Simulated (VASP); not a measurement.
# SbClF₂: constrained RPA: how the levels kept from screening move one pair's Coulomb integrals

SbClF₂, molecule in box, 4 atoms in the cell. PBE, constrained RPA for the effective Coulomb interaction; PAW potentials F_GW, Sb_d_GW, Cl_GW (PBE set).

Room added around the molecule (Å): 8; Target states: HOMO and LUMO; Empty bands asked for: 326; Cutoff of the response function (eV): 80.

## Input

INCAR.step1:
```
SYSTEM = SbClF2
ENCUT = 490
PREC = Accurate
ISMEAR = -1
SIGMA = 0.02
LASPH = .True.
EDIFF = 1E-7
GGA = PE
ALGO = Normal
NELM = 150
LWAVE = .True.
LCHARG = .False.
```

INCAR.step2, as INCAR.step1 but for:
```
- NELM = 150
+ NELM = 40
+ NELMIN = 12
+ NBANDS = 344
+ LOPTICS = .True.
```

INCAR.step3:
```
SYSTEM = SbClF2
ENCUT = 490
PREC = Accurate
ISMEAR = -1
SIGMA = 0.02
LASPH = .True.
GGA = PE
ALGO = CRPA
NBANDS = 344
ENCUTGW = 80
PRECFOCK = Fast
LOCALIZED_BASIS = BLOCH
LWAVE = .False.
LCHARG = .False.
NTARGET_STATES = 18 19
```

INCAR.step4, as INCAR.step3 but for:
```
+ NCRPA_BANDS = 18 19
```

INCAR.step5 to INCAR.step6 change the same tag again: NCRPA_BANDS = 17 18 19 20, 16 17 18 19 20 21.

KPOINTS:
```
k-points
0
Gamma
  1 1 1
```

POSCAR:
```
SbClF2
1.0
   10.4400000000      0.0000000000      0.0000000000
    0.0000000000      9.4700000000      0.0000000000
    0.0000000000      0.0000000000     10.9800000000
F Sb Cl
2 1 1
Direct
    0.4049616900      0.4689229200      0.6355009100
    0.6169252900      0.4221964100      0.4887431600
    0.5142337200      0.5778035900      0.5351001800
    0.3830747100      0.5750580800      0.3644990900
```

Commands (each step's output is kept before the next begins):
```
cat potpaw_PBE.64/F_GW/POTCAR potpaw_PBE.64/Sb_d_GW/POTCAR potpaw_PBE.64/Cl_GW/POTCAR > POTCAR
cp INCAR.step1 INCAR
mpirun -np 4 vasp_std > vasp.out
cp INCAR.step2 INCAR
mpirun -np 4 vasp_std > vasp.out
cp INCAR.step3 INCAR
mpirun -np 4 vasp_std > vasp.out
rm WFULL*.tmp
cp INCAR.step4 INCAR
mpirun -np 4 vasp_std > vasp.out
rm WFULL*.tmp
cp INCAR.step5 INCAR
mpirun -np 4 vasp_std > vasp.out
rm WFULL*.tmp
cp INCAR.step6 INCAR
mpirun -np 4 vasp_std > vasp.out
```

## Result

- Smallest screened Coulomb mean in the table (eV): 6.55
- Largest (eV): 6.63

The same integrals with different levels kept from screening:

| Transitions left out of the screening | Number of target states | Screened Coulomb mean (eV) | Screened exchange between states (eV) | Bare exchange between states (eV) |
|---|---|---|---|---|
| nothing | 2 | 6.55 | 0.31 | 0.69 |
| HOMO and LUMO (bands 18 to 19) | 2 | 6.56 | 0.36 | 0.69 |
| HOMO-1 to LUMO+1 (bands 17 to 20) | 2 | 6.59 | 0.36 | 0.69 |
| HOMO-2 to LUMO+2 (bands 16 to 21) | 2 | 6.63 | 0.38 | 0.69 |

Target levels:

| Band | Energy (eV) | Occupation |
|---|---|---|
| 18 | -7.38 | 1.00 |
| 19 | -2.03 | 0.00 |

Limits: another level lies only 0.12 eV from the targets, so small changes of the settings can swap it in.

VASP 6.6.1 took 403 s on 4 cores (AMD EPYC 7R13 (Zen 3)), a shared host.
